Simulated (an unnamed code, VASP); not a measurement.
# CuC2: VASP beside the unnamed code

Wanted: the spread between two codes on one cell, functional and k mesh. The cell is invented: As first built, before any earlier steps moved the atoms: it takes the Si2Ni structure with all of its atoms replaced by other elements, volume scaled by an estimate. It may not be a known or stable phase. The cell comes out of the VASP series on this material, whose earlier steps may have relaxed, scaled or displaced it; both programs get it as it stands.

Program: the unnamed code. Level of theory: plane waves, with VASP 6.6.1 beside it; single point at LDA and band structure at LDA. Results are calculated unless marked as measured.

**1. The structure**

The structure is cubic, space group Fm-3m (No. 225). The conventional cell has a = 4.695 Å, b = 4.695 Å, c = 4.695 Å, α = 90.00°, β = 90.00°, γ = 90.00°. Cu has 8 C at 2.03 Å nearest. C has 4 Cu at 2.03 Å nearest. As first built, before any earlier steps moved the atoms: sites of the Si2Ni structure (space group 225) filled with other elements, volume scaled by an estimate. Farther neighbours are not listed.

As a file:

```cif
data_structure
_symmetry_space_group_name_H-M 'Fm-3m'
_symmetry_Int_Tables_number 225
_cell_length_a 4.6952
_cell_length_b 4.6952
_cell_length_c 4.6952
_cell_angle_alpha 90.000
_cell_angle_beta 90.000
_cell_angle_gamma 90.000
_cell_volume 103.51
loop_
_atom_site_label
_atom_site_type_symbol
_atom_site_symmetry_multiplicity
_atom_site_Wyckoff_symbol
_atom_site_fract_x
_atom_site_fract_y
_atom_site_fract_z
_atom_site_occupancy
Cu1 Cu 4 a 0.00000 0.00000 0.00000 1
C1 C 8 c 0.25000 0.75000 0.75000 1
```

**2. The unnamed code: single point, LDA**

The unnamed code runs on its default PAW (the set named soft_2) files.

A single point gives forces, pressure and levels at one fixed geometry, so differences don't come from the geometry; what else differs is listed under the comparison.

The input, input.yaml:

```yaml
crystal:
  lattice:
    - [0.0, 2.3476160804, 2.3476160804]
    - [2.3476160804, 0.0, 2.3476160804]
    - [2.3476160804, 2.3476160804, 0.0]
  atoms:
    - { symbol: Cu, position: [0.0, 0.0, 0.0] }
    - { symbol: C, position: [0.25, 0.25, 0.25] }
    - { symbol: C, position: [0.75, 0.75, 0.75] }
hamiltonian:
  xc: lda
  pseudopotentials: { kind: paw }
kpoints:
  mp_grid: { grid: [8, 8, 8] }
scf:
  occupations: { method: fermi_dirac, width: 0.05 }
  n_extra_bands: 4
output:
  forces: true
  stress: true
  eigenvalues: true
```

The run is started by

```
$ dft run input.yaml --threads 2 --pin off --max-ram 4608MiB --backend cpu --events-out ev --progress --plain --runs-dir out
```

Numbers of over 12 decimals in the logs are rounded to 6 here.

Log:

```text
scf.n_extra_bands = 4 over 14 filled bands (N_el = 27.0): the run solves 18 bands
Engine: dft, aarch64-unknown-linux-gnu
Pseudopotentials: kind: paw
Pseudopotential: Cu, paw, valence charge 19, recommended cutoff 420 eV (normal), Cu.paw
Pseudopotential: C, paw, valence charge 4, recommended cutoff 420 eV (normal), C.paw
Functional definition: SPW92
  exchange = slater_x
  correlation = pw_c
Crystal: 3 atoms, lattice volume = 25.877 Å³
Basis set: ecut = 420 eV, 531 PW (Γ)
Bands: 18, of which v1, the nominal top of the filled ones, is band 14 counted from 1 (13 counted from 0)
Symmetry: 48 space group operations
Space group: Fm-3m (ITA 225), of the structure as read, at distance tolerance 3.0e-5 Å
k-points: 29 of 512
Non-local potential: Cu, projectors of the file, l = 0: 3, l = 1: 2, l = 2: 3, l = 3: 1
Non-local potential: C, projectors of the file, l = 0: 2, l = 1: 2, l = 2: 1
PAW form: soft (Blöchl's): semilocal exchange-correlation on the pseudo side does not see the compensation charge
PAW frozen core: Cu, regenerated for the run's functional, and the local potential with it (the file was generated under x = pbe(κ = 0.804, μ = 0.219515), c = pbe(β = 0.066725))
PAW frozen core: C, regenerated for the run's functional, and the local potential with it (the file was generated under x = pbe(κ = 0.804, μ = 0.219515), c = pbe(β = 0.066725))
PAW one-centre angular grid: Cu, 590 points (default); XC on 64 Gauss nodes
PAW one-centre angular grid: C, 110 points (default); XC on 64 Gauss nodes
Initial density: superposition of atomic densities (neutral atoms: chi_scale 0, normalization atom), corrected by the library's trained network
Initial wavefunctions: pseudopotential atomic-orbital guess
Functional: x = slater, c = lda
SCF iter   1: F=—  HF=-7034.298852 eV  |F-HF|=—  |Δ(HF+E_count)|=         —  Δρ=1.13e-2  dr2=3.65e-2  ethr=1.77e-3  ⟨swp⟩=5.4  Hψ=2177  notcnv=0
preconditioner: auto → LDOS  [metal: Δε(μ)=0.008 eV  Ē_g=10.046 eV  σ=0.050 eV  W_gap=0.04  n_scr=14 (ndim 8)  ℏωp=31.8 eV  f_vac=0.015  D(μ)=3.05/eV (n_scr^D=50)  β→1.0]
SCF iter   2: F=—  HF=-7034.307878 eV  |F-HF|=—  |Δ(HF+E_count)|=   9.03e-3  Δρ=2.72e-2  dr2=1.21e-1  ethr=1.35e-4  ⟨swp⟩=2.1  Hψ=1282  notcnv=0
SCF iter   3: F=—  HF=-7034.292071 eV  |F-HF|=—  |Δ(HF+E_count)|=   1.58e-2  Δρ=1.41e-2  dr2=3.63e-2  ethr=1.35e-4  ⟨swp⟩=2.1  Hψ=795  notcnv=0
SCF iter   4: F=—  HF=-7034.286284 eV  |F-HF|=—  |Δ(HF+E_count)|=   5.79e-3  Δρ=5.41e-4  dr2=1.87e-5  ethr=1.34e-4  ⟨swp⟩=2.6  Hψ=813  notcnv=0
SCF iter   5: F=—  HF=-7034.286306 eV  |F-HF|=—  |Δ(HF+E_count)|=   2.25e-5  Δρ=9.61e-4  dr2=1.64e-4  ethr=6.94e-8  ⟨swp⟩=2.0  Hψ=928  notcnv=0
SCF iter   6: F=—  HF=-7034.286285 eV  |F-HF|=—  |Δ(HF+E_count)|=   2.09e-5  Δρ=9.73e-5  dr2=1.44e-6  ethr=6.94e-8  ⟨swp⟩=2.0  Hψ=800  notcnv=0
SCF iter   7: F=-7034.286285 eV  HF=-7034.286285 eV  |F-HF|=5.02e-8  |Δ(HF+E_count)|=   1.84e-7  Δρ=1.58e-5  dr2=4.46e-8  ethr=3.70e-10  ⟨swp⟩=3.2  Hψ=1847  notcnv=0
SCF 1 converged in 7 iterations: F = -7034.286285 eV  dr2 = 4.46e-8
  greatest PAW one-centre occupation: 1.000 electrons in one spin orbital (limit 2), on the Cu atom at site 0 (counted from 0), in its partial waves of l = 0
SCF converged after 7 iterations
Free energy (F): -7034.286285 eV
Harris-Foulkes:  -7034.286285 eV  (|F-HF|=5.02e-8)
Internal energy: -7034.263355 eV  (E = F + TS)
E sigma→0 (E₀):  -7034.274820 eV
Entropy (-TS):   -0.022930 eV (-7.643 meV/atom)
Fermi energy:    13.211696 eV
--- Per-component energies (eV) ---
  E_band       = -410.838864
  E_kinetic    = 461.915841
  E_local      = -4962.652223  (includes V_loc(G=0)·N_el)
  E_nonlocal   = 439.181420
  E_hartree    = 2161.535455
  E_xc         = -183.766407
  E_vxc        = -233.172946  (∫ρ·V_xc dr)
  E_paw        = -1760.729810  (= ΣΔE_a)
  E_vpaw       = -439.162735  (= ΣTr[D̂ρ^β])
  E_aug_tail   = 0.000403  (compensation charges beyond the density's cutoff)
  E_ewald      = -3190.323359
  E_core_change = 0.575325  (= ΣΔE_core)
  E_smearing   = -0.022930  (= −TS)
  E_closure    = 0.000000  (closes the sum)
  Σ components = -7034.286285   (vs F -7034.286285, Δ=0.00e0)
--- Forces (eV/Å), atoms counted from 1 ---
  atom   1  Cu    -0.00000000     0.00000000    -0.00000000
  atom   2  C     -0.00000000     0.00000000     0.00000000
  atom   3  C     -0.00000000     0.00000000     0.00000000
  max |Σ_I F_I| component: 1.39e-17 eV/Å
--- Stress (GPa, compression-positive) ---
       -0.850098       0.000000      -0.000000
        0.000000      -0.850098       0.000000
       -0.000000       0.000000      -0.850098
  P = ⅓ Tr σ = -0.8501 GPa (-8.501 kbar)
--- Band table (eV; the first three rows and the last of 29) ---
  k-point 0: bands = [... 10 lower, 9.0404, 14.3297, 14.3297, 14.3297, 15.4984, 15.4984, 15.4984, 22.4118]
  k-point 1: bands = [... 10 lower, 9.6790, 13.2330, 13.9604, 13.9604, 15.3877, 15.3877, 15.6333, 22.6466]
  k-point 2: bands = [... 10 lower, 10.0735, 12.2172, 13.0866, 13.0866, 15.1568, 15.1568, 15.3007, 23.3611]
  k-point 28: bands = [... 10 lower, 8.3845, 9.0811, 10.0606, 14.4224, 14.4224, 17.5515, 18.4724, 23.5901]
```

Elapsed: 1.2 s, on 2 threads of Arm Neoverse N1, shared host; peak memory 0.27 GiB; 1.9 s of CPU time.

The run ends at a pressure of -0.85 GPa.

**3. VASP: single point, LDA**

The same cell, functional (in two slightly different forms), mesh and smearing now go to VASP, with its own data sets and cutoff.

Lines of VASP's logs that name or quote its potential files are left out.

The input, INCAR:

```
SYSTEM = CuC2
PREC = Accurate
ENCUT = 520
EDIFF = 1E-06
NELM = 100
ISMEAR = -1
SIGMA = 0.05
LREAL = .FALSE.
ALGO = Normal
GGA = CA
LORBIT = 11
LWAVE = .FALSE.
LCHARG = .TRUE.
ISIF = 2
LELF = .TRUE.
LVHAR = .TRUE.
```

The input, POSCAR:

```
CuC2
1.0
    0.0000000000      2.3476160804      2.3476160804
    2.3476160804      0.0000000000      2.3476160804
    2.3476160804      2.3476160804      0.0000000000
Cu C
1 2
Direct
    0.0000000000      0.0000000000      0.0000000000
    0.2500000000      0.2500000000      0.2500000000
    0.7500000000      0.7500000000      0.7500000000
```

The input, KPOINTS:

```
Automatic mesh
0
Gamma
8 8 8
0 0 0
```

PAW data sets: Cu and C (LDA family, release 64).

The run is started by

```
$ mpirun -np 1 vasp_std
```

Log:

```text
[banner, memory and clock lines left out]
running    1 mpi-ranks, on    1 nodes
 distrk:  each k-point on    1 cores,    1 groups
 distr:  one band on    1 cores,    1 groups

 POSCAR found type information on POSCAR CuC
 POSCAR found :  2 types and       3 ions
 LDA part: xc-table for (Slater(with rela. corr.)+CA(PZ))
 , standard interpolation
 POSCAR, INCAR and KPOINTS ok, starting setup
 FFT: planning ... GRIDC
 FFT: planning ... GRID_SOFT
 FFT: planning ... GRID
 WAVECAR not read
 entering main loop
       N       E                     dE             d eps       ncg     rms          rms(c)
DAV:   1     0.101139688469E+03    0.10114E+03   -0.94275E+03   786   0.203E+03
DAV:   2    -0.133667854476E+02   -0.11451E+03   -0.10900E+03   829   0.338E+02
DAV:   3    -0.234265583698E+02   -0.10060E+02   -0.93334E+01   973   0.953E+01
DAV:   4    -0.238608776371E+02   -0.43432E+00   -0.42936E+00   933   0.186E+01
DAV:   5    -0.238727773192E+02   -0.11900E-01   -0.11897E-01   946   0.323E+00    0.267E+01
DAV:   6    -0.361397861406E+02   -0.12267E+02   -0.16863E+02   770   0.541E+02    0.224E+01
DAV:   7    -0.195466585171E+02    0.16593E+02   -0.35317E+01   889   0.184E+02    0.951E+00
DAV:   8    -0.179330932200E+02    0.16136E+01   -0.35184E+00  1147   0.692E+01    0.465E+00
DAV:   9    -0.175103864219E+02    0.42271E+00   -0.18103E+00  1099   0.578E+01    0.129E+00
DAV:  10    -0.175278504275E+02   -0.17464E-01   -0.37512E-01  1067   0.855E+00    0.639E-01
DAV:  11    -0.175246467794E+02    0.32036E-02   -0.78840E-03   844   0.858E-01    0.523E-01
DAV:  12    -0.175361116544E+02   -0.11465E-01   -0.83040E-02  1069   0.128E+01    0.103E+00
DAV:  13    -0.175202964998E+02    0.15815E-01   -0.37290E-02   943   0.931E+00    0.306E-02
DAV:  14    -0.175205576255E+02   -0.26113E-03   -0.23226E-03  1001   0.108E+00    0.106E-01
DAV:  15    -0.175204541087E+02    0.10352E-03   -0.14511E-04  1132   0.449E-01    0.562E-02
DAV:  16    -0.175204106386E+02    0.43470E-04   -0.90218E-05  1053   0.409E-01    0.762E-03
DAV:  17    -0.175204115875E+02   -0.94891E-06   -0.14248E-05   842   0.370E-02    0.575E-03
DAV:  18    -0.175204116102E+02   -0.22711E-07   -0.31496E-07   377   0.640E-03
   1 F= -.17520412E+02 E0= -.17508489E+02  d E =-.238453E-01
```

OUTCAR, selected parts (step 3):

```text
ion  position               nearest neighbor table
   1  0.000  0.000  0.000-   3 2.03   3 2.03   3 2.03   2 2.03   3 2.03   2 2.03   2 2.03   2 2.03

  LATTYP: Found a face centered cubic cell.
 ALAT       =     4.6952321608

 Subroutine GETGRP returns: Found 48 space group operations
 (whereof 48 operations were pure point group operations)

The static configuration has the point symmetry O_h .

 Found     29 irreducible k-points:

   k-points           NKPTS =     29   k-points in BZ     NKDIM =     29   number of bands    NBANDS=     13

   dimension x,y,z NGX =    28 NGY =   28 NGZ =   28
   dimension x,y,z NGXF=    56 NGYF=   56 NGZF=   56

   ENCUT  =  520.0 eV  38.22 Ry    6.18 a.u.   6.17  6.17  6.17*2*pi/ulx,y,z

   NELECT =      19.0000    total number of electrons

 k-points in reciprocal lattice and weights: Automatic mesh
   0.00000000  0.00000000  0.00000000       0.002
   0.12500000  0.00000000  0.00000000       0.016
   0.25000000  0.00000000  0.00000000       0.016
   0.37500000  0.00000000  0.00000000       0.016
   0.50000000  0.00000000  0.00000000       0.008
   0.12500000  0.12500000  0.00000000       0.012
   0.25000000  0.12500000  0.00000000       0.047
   0.37500000  0.12500000  0.00000000       0.047
   0.50000000  0.12500000  0.00000000       0.047
[...]
-0.37500000  0.50000000  0.12500000       0.023
  -0.25000000  0.50000000  0.25000000       0.012

 average (electrostatic) potential at core
       1 -66.2245       2 -52.8127       3 -52.8127

 E-fermi :   7.6201

 k-point     1 :       0.0000    0.0000    0.0000
  band No.  band energies     occupation
    ...
      3       0.7644      2.00000
      4       0.7644      2.00000
      5       3.0694      2.00000
      6       3.0694      2.00000
      7       3.4738      2.00000
      8       8.7091      0.00000
      9       8.7091      0.00000
     10       8.7091      0.00000
     11       9.9334      0.00000
     12       9.9334      0.00000
    ...

 k-point     2 :       0.1250    0.0000    0.0000
  band No.  band energies     occupation
    ...
      4       0.8683      2.00000
      5       3.0249      2.00000
      6       3.0249      2.00000
      7       4.0999      2.00000
      8       7.6398      0.80551
      9       8.3534      0.00000
     10       8.3534      0.00000
     11       9.8096      0.00000
     12       9.8096      0.00000
     13      10.0545      0.00000

 k-point     3 :       0.2500    0.0000    0.0000
  band No.  band energies     occupation
    ...
      6       2.9687      2.00000
      7       4.4697      2.00000
      8       6.6573      2.00000
      9       7.5008      1.83154
     10       7.5008      1.83154
     11       9.5593      0.00000
     12       9.5593      0.00000
     13       9.7203      0.00000

  Total        0.0516008      0.0516008      0.0516008      0.0000000      0.0000000     -0.0000000
  in kB        3.1948864      3.1948864      3.1948864      0.0000000      0.0000000     -0.0000000
  external PRESSURE =       3.1948864 kB  Pullay stress =       0.0000000 kB

  energy-cutoff  :      520.00
  volume of cell :       25.88
      direct lattice vectors                 reciprocal lattice vectors
     0.000000000  2.347616080  2.347616080    -0.212982014  0.212982014  0.212982014
     2.347616080  0.000000000  2.347616080     0.212982014 -0.212982014  0.212982014
     2.347616080  2.347616080  0.000000000     0.212982014  0.212982014 -0.212982014

 POSITION                                       TOTAL-FORCE (eV/Angst)
 -----------------------------------------------------------------------------------
      0.00000      0.00000      0.00000        -0.000000      0.000000     -0.000000
      1.17381      1.17381      1.17381        -0.000000     -0.000000     -0.000000
      3.52142      3.52142      3.52142         0.000000      0.000000      0.000000
 -----------------------------------------------------------------------------------
    total drift:                               -0.000000     -0.000000      0.000000

  FREE ENERGIE OF THE ION-ELECTRON SYSTEM (eV)
  ---------------------------------------------------
  free  energy   TOTEN  =       -17.5204116102 eV

  energy  without entropy=      -17.4965662714  energy(sigma->0) =      -17.50848894

 total charge
# of ion       s       p       d       tot
------------------------------------------
    1        0.522   0.791   9.075  10.388
    2        0.954   1.218   0.000   2.173
    3        0.954   1.218   0.000   2.173
--------------------------------------------------
tot          2.431   3.228   9.075  14.734

[... 3 further parts left out ...]
```

This run has no spin polarisation. Its electron count is odd, so without a moment it is a metal by construction.

**4. Comparison**

Known differences besides the PAW data sets themselves: the two LDA forms differ slightly; the data sets hold 27 valence electrons in the unnamed code (default PAW (the set named soft_2) files) and 19 in VASP; the cutoff is 420 eV in the unnamed code and 520 eV in VASP; the unnamed code makes its cores anew for this functional, VASP keeps those of its LDA data sets. Total energies have different zeros and are not compared.

The two programs side by side:

```csv
quantity,unnamed code,VASP,difference
pressure (GPa),-0.85,0.32,-1.17
```

The unnamed code's pressure holds a Pulay correction of 0.54 GPa; VASP's holds none.

**5. What moves the difference**

The difference is large enough to ask for its cause, so further runs change the set-up of one program at a time, as the table lists.

```csv
run,difference in pressure (GPa)
as above,-1.2
The unnamed code's larger PAW set (cutoff 1050 eV),-1.2
norm-conserving potentials (cutoff 1252 eV),-0.86
```

Wall times of the further runs, in the table's order: the unnamed code 5.7 s and the unnamed code 3.4 s, on 2 threads of Arm Neoverse N1, shared host.

(Part 1 of 2 ends here.)

[Lines on the potential files, build, host, timing and source positions are cut from VASP's logs without a mark.]

[Logs are printed without paths, hosts, clocks, repeated set-up lines and the standing remarks that a program may print on its own settings, such as how far it seeks lower states.]

[Hosts, paths, dates, database ids (printed as entryN), source tags and the programs' standing remarks are cut or masked in the printed files.]
